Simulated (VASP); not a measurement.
These are PBEsol GGA, VASP's PBE PAW potentials (set 64) (plane waves; VASP) values and carry that method's errors.

VASP ran on this input.

**KPOINTS**
```
Automatic mesh
0
Gamma
16 16 16
0 0 0
```

File POSCAR:
```
Be2C
1
    0.0000000000     2.1585273664     2.1585273664
    2.1585273664     0.0000000000     2.1585273664
    2.1585273664     2.1585273664    -0.0000000000
Be C
2 1
Direct
  0.2500000000   0.2500000000   0.2500000000
  0.7500000000   0.7500000000   0.7500000000
  0.0000000000   1.0000000000   1.0000000000
```

### INCAR
```
SYSTEM = Be2C
PREC = Accurate; ENCUT = 520; LREAL = F
LASPH = T; NBANDS = 24
EDIFF = 1E-7; NELM = 100; ALGO = Normal
ISMEAR = 0; SIGMA = 0.01
GGA = PS
LWAVE = F; LCHARG = F; NEDOS = 1001
LOPTICS = T; CSHIFT = 0.1
```

POTCAR, in this order: Be C (PBE.64 set). Program: vasp_std.

What VASP printed:

OSZICAR:
```
       N       E                     dE             d eps       ncg     rms          rms(c)
DAV:   1     0.693316160390E+01    0.69332E+01   -0.35699E+03  6968   0.309E+02
DAV:   2    -0.189641514241E+02   -0.25897E+02   -0.24872E+02  8776   0.840E+01
DAV:   3    -0.194619259504E+02   -0.49777E+00   -0.49567E+00  8936   0.863E+00
DAV:   4    -0.194627853263E+02   -0.85938E-03   -0.85935E-03  7904   0.435E-01
DAV:   5    -0.194627874605E+02   -0.21342E-05   -0.21342E-05  8984   0.214E-02    0.526E+00
DAV:   6    -0.184778124768E+02    0.98497E+00   -0.21851E+00  7752   0.369E+00    0.210E+00
DAV:   7    -0.184247587969E+02    0.53054E-01   -0.12846E-01  8824   0.111E+00    0.127E+00
DAV:   8    -0.184121273313E+02    0.12631E-01   -0.57364E-03  8336   0.422E-01    0.235E-01
DAV:   9    -0.184119897684E+02    0.13756E-03   -0.22573E-04  8432   0.571E-02    0.122E-01
DAV:  10    -0.184119948502E+02   -0.50818E-05   -0.26156E-05  8200   0.207E-02    0.453E-03
DAV:  11    -0.184119948284E+02    0.21863E-07   -0.48808E-07  8552   0.301E-03
   1 F= -.18411995E+02 E0= -.18411995E+02  d E =-.894646E-15
 imaginary and real dielectric function
```

### OUTCAR
```
------------------------ aborting loop because EDIFF is reached ----------------------------------------
  FORCE on cell =-STRESS in cart. coord.  units (eV):
  Direction    XX          YY          ZZ          XY          YZ          ZX
  --------------------------------------------------------------------------------------
  Total       -0.0259525     -0.0259525     -0.0259525      0.0000000     -0.0000000      0.0000000
  in kB       -2.0672224     -2.0672224     -2.0672224      0.0000000     -0.0000000      0.0000000
  external PRESSURE =      -2.0672224 kB  Pullay stress =       0.0000000 kB
  volume of cell :       20.11
      direct lattice vectors                 reciprocal lattice vectors
     0.000000000  2.158527366  2.158527366    -0.231639407  0.231639407  0.231639407
     2.158527366  0.000000000  2.158527366     0.231639407 -0.231639407  0.231639407
     2.158527366  2.158527366  0.000000000     0.231639407  0.231639407 -0.231639407
  FREE ENERGIE OF THE ION-ELECTRON SYSTEM (eV)
  ---------------------------------------------------
  free  energy   TOTEN  =       -18.4119948284 eV

  energy  without entropy=      -18.4119948284  energy(sigma->0) =      -18.41199483

 plasma frequency squared (from intraband transitions) (eV^2)
  --------------------------------------------------------------------------------------
       0.000       0.000       0.000
       0.000       0.000       0.000
      -0.000       0.000       0.000

 plasma frequency squared (from interband transitions, int dw w eps(2)(w)) (eV^2)
  --------------------------------------------------------------------------------------
     510.357       0.000      -0.000      -0.000      -0.000       0.000
      -0.000       0.000     510.357       0.000      -0.000      -0.000
      -0.000      -0.000      -0.000       0.000     510.357       0.000
```
(Selected blocks of OUTCAR.)

The compound is Be2C in the antifluorite structure. It was relaxed first.
